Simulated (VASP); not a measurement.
All values below come from PBEsol GGA, VASP's PBE PAW potentials (set 64) (plane waves; VASP 6.6.1).

The input files of a VASP run:

### INCAR
```
SYSTEM  =  ZrSi2
PREC  =  Accurate; ENCUT  =  400; LREAL  =  .FALSE.
LASPH  =  .TRUE.; ICHARG  =  11
EDIFF  =  1E-7; NELM  =  100; ALGO  =  Normal
LMAXMIX  =  4
ISMEAR  =  0; SIGMA  =  0.05
GGA  =  PS
LWAVE  =  .FALSE.; LCHARG  =  .FALSE.; LORBIT  =  11
```

KPOINTS:
```
k-points along high-symmetry lines
8
Line-mode
Reciprocal
  0.000000   0.000000   0.000000 ! GAMMA
 -0.500000   0.500000   0.000000 ! Y

 -0.500000   0.500000   0.000000 ! Y
 -0.266052   0.733948   0.000000 ! C_0

  0.266052   0.266052   0.000000 ! SIGMA_0
  0.000000   0.000000   0.000000 ! GAMMA

  0.000000   0.000000   0.000000 ! GAMMA
  0.000000   0.000000   0.500000 ! Z

  0.000000   0.000000   0.500000 ! Z
  0.266052   0.266052   0.500000 ! A_0

 -0.266052   0.733948   0.500000 ! E_0
 -0.500000   0.500000   0.500000 ! T

 -0.500000   0.500000   0.500000 ! T
 -0.500000   0.500000   0.000000 ! Y

  0.000000   0.000000   0.000000 ! GAMMA
  0.000000   0.500000   0.000000 ! S

  0.000000   0.500000   0.000000 ! S
  0.000000   0.500000   0.500000 ! R

  0.000000   0.500000   0.500000 ! R
  0.000000   0.000000   0.500000 ! Z

  0.000000   0.000000   0.500000 ! Z
 -0.500000   0.500000   0.500000 ! T
```

POSCAR:
```
ZrSi2
1
    1.8343129830    -7.2813588775    -0.0000000000
    1.8343129830     7.2813588775     0.0000000000
    0.0000000000     0.0000000000     3.6658671734
Zr Si
2 4
Direct
  0.6046436109   0.3953563891   0.2500000000
  0.3953563891   0.6046436109   0.7500000000
  0.9459932680   0.0540067320   0.2500000000
  0.0540067320   0.9459932680   0.7500000000
  0.2500872018   0.7499127982   0.2500000000
  0.7499127982   0.2500872018   0.7500000000
```

POTCAR, in this order: Zr_sv Si (PBE.64 set). Program: vasp_std. Read from the step before: CHGCAR.

What VASP printed:

### OSZICAR
```
       N       E                     dE             d eps       ncg     rms          rms(c)
DAV:   1     0.237500872339E+03    0.23750E+03   -0.17552E+04  4224   0.128E+03
DAV:   2    -0.220725607483E+02   -0.25957E+03   -0.25684E+03  4976   0.343E+02
DAV:   3    -0.425145636933E+02   -0.20442E+02   -0.20290E+02  7936   0.706E+01
DAV:   4    -0.433460679190E+02   -0.83150E+00   -0.82947E+00  5368   0.150E+01
DAV:   5    -0.433858906045E+02   -0.39823E-01   -0.39813E-01  6888   0.247E+00
DAV:   6    -0.433863530752E+02   -0.46247E-03   -0.46246E-03  5416   0.314E-01
DAV:   7    -0.433863638702E+02   -0.10795E-04   -0.10795E-04  6848   0.407E-02
DAV:   8    -0.433863640279E+02   -0.15770E-06   -0.15781E-06  5432   0.532E-03
DAV:   9    -0.433863640318E+02   -0.39395E-08   -0.41590E-08  4280   0.706E-04
   1 F= -.43386364E+02 E0= -.43384574E+02  d E =-.358095E-02
```

File OUTCAR:
```
 val. band max:       10.2801676855   @ k =  -0.3663   0.6337   0.0000

 cond. band min:      10.3711999900   @ k =  -0.5000   0.5000   0.5000



 k-point     1 :       0.0000    0.0000    0.0000
  band No.  band energies     occupation
      1     -38.3069      2.00000
      2     -38.2915      2.00000
      3     -16.6114      2.00000
      4     -16.4442      2.00000
      5     -16.4177      2.00000
      6     -16.4175      2.00000
      7     -16.4046      2.00000
      8     -16.3578      2.00000
      9      -2.0175      2.00000
     10      -0.1993      2.00000
     11       2.2773      2.00000
     12       6.5464      2.00000
     13       7.1275      2.00000
     14       7.2827      2.00000
     15       7.4523      2.00000
     16       7.7812      2.00000
     17       7.8435      2.00000
     18       7.8866      2.00000
     19       7.8914      2.00000
     20      10.2545      1.99141
     21      11.3373      0.00000
     22      11.6053      0.00000
     23      11.6998      0.00000
     24      11.8572      0.00000

 k-point     2 :      -0.0714    0.0714    0.0000
  band No.  band energies     occupation
      1     -38.3069      2.00000
      2     -38.2915      2.00000
      3     -16.6105      2.00000
      4     -16.4443      2.00000
      5     -16.4186      2.00000
      6     -16.4174      2.00000
      7     -16.4045      2.00000
      8     -16.3579      2.00000
      9      -2.0024      2.00000
     10      -0.2424      2.00000
     11       2.3304      2.00000
     12       6.5529      2.00000
     13       7.0850      2.00000
     14       7.1360      2.00000
     15       7.4252      2.00000
     16       7.7607      2.00000
     17       7.8807      2.00000
     18       7.9237      2.00000
     19       8.0257      2.00000
     20      10.2395      1.99775
     21      11.3318      0.00000
     22      11.6555      0.00000
     23      11.7002      0.00000
     24      11.8646      0.00000

...
```

The density is held fixed in this step, so its total energy and stress have no physical meaning.

The compound is ZrSi2 in the sg63 structure. It was relaxed first. It is a metal: the "val. band max" and "cond. band min" that VASP prints here don't mark a band gap.
